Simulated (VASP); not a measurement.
Si (a cell with a defect): single point with PBE

The system is Si (a cell with a defect).

```
CELL_PARAMETERS angstrom
0.00000 5.43000 5.43000
5.43000 0.00000 5.43000
5.43000 5.43000 0.00000
ATOMIC_POSITIONS crystal
Si 0.99407 0.01633 0.99608
Si 0.11557 0.12263 0.13907
Si 0.98404 0.00296 0.50994
Si 0.10986 0.15735 0.62338
Si 0.99407 0.49341 0.99609
Si 0.15026 0.64961 0.05042
Si 0.02225 0.52158 0.43450
Si 0.10984 0.60933 0.62338
Si 0.48715 0.98654 0.03968
Si 0.62328 0.12262 0.13907
Si 0.50359 0.00298 0.50995
Si 0.61214 0.11150 0.66477
Si 0.51699 0.49340 0.99611
Si 0.62328 0.61494 0.13907
Si 0.50359 0.48339 0.50995
Si 0.65807 0.60922 0.62341
Si 0.29686 0.79608 0.61087
```

* Program: VASP 6.6.1
* Task: single point
* Functional: PBE
* Potentials or basis: VASP PAW PBE potentials, release 64 (Si)
* Cutoff: 520 eV
* k mesh: 2 × 2 × 2
* Occupations: gaussian, width 0.02 eV
* Spin: no spin polarisation
* Dipole correction: no
* Further INCAR settings: LREAL = Auto; ALGO = Normal; EDIFF = 1e-06; NBANDS = 48

```
Pressure               : 4.6 GPa
Largest force          : 0.010 eV/Å
Band gap on the k mesh : 0.05 eV
```

Forces in eV/Å, atoms in the order of the input:
```
Si  -0.002  0.001 -0.002
Si  -0.001  0.001  0.001
Si  -0.004  0.006  0.004
Si   0.002 -0.002  0.003
Si   0.001  0.000  0.002
Si  -0.001 -0.002  0.001
Si   0.006  0.006 -0.006
Si  -0.003 -0.002 -0.002
Si  -0.004 -0.001  0.003
Si  -0.001 -0.001 -0.001
Si  -0.004 -0.003 -0.007
Si  -0.001  0.000  0.001
Si   0.000 -0.001  0.000
Si   0.002 -0.001  0.001
Si   0.007 -0.003  0.004
Si  -0.001  0.002  0.001
Si   0.003  0.003 -0.003
```

Stress tensor (GPa, compression positive):
```
 4.57 -0.28  0.28
-0.28  4.57  0.28
 0.28  0.28  4.57
```

Levels at points of the mesh, in eV from the valence-band top:
```csv
k point,band 31,band 32,band 33,band 34,band 35,band 36,band 37,band 38
"(0.00, 0.00, 0.00)",-1.12,-0.61,-0.61,-0.40,0.05,0.06,0.37,0.37
"(0.50, 0.00, 0.00)",-1.30,-1.27,-0.77,-0.14,0.32,0.75,1.02,1.19
"(0.00, 0.50, 0.00)",-1.30,-1.27,-0.77,-0.14,0.32,0.75,1.02,1.19
"(0.00, 0.00, 0.50)",-1.32,-1.19,-1.19,-0.09,0.49,0.49,1.31,1.31
"(0.50, 0.50, 0.50)",-1.30,-1.27,-0.77,-0.14,0.32,0.75,1.02,1.19
"(0.50, 0.50, 0.00)",-1.80,-1.63,-0.55,0.00,0.53,1.46,1.58,1.68
"(0.00, 0.50, 0.50)",-1.80,-1.63,-0.55,0.00,0.53,1.46,1.58,1.68
"(0.50, 0.00, 0.50)",-1.80,-1.63,-0.55,0.00,0.53,1.46,1.58,1.68
```

Run time: 2.3 min on 1 thread of Intel(R) Xeon(R) 6975P-C (Granite Rapids), with other jobs on the host, peak memory 0.46 GiB.

Caveat: the k points lie up to 0.50 Å⁻¹ apart.
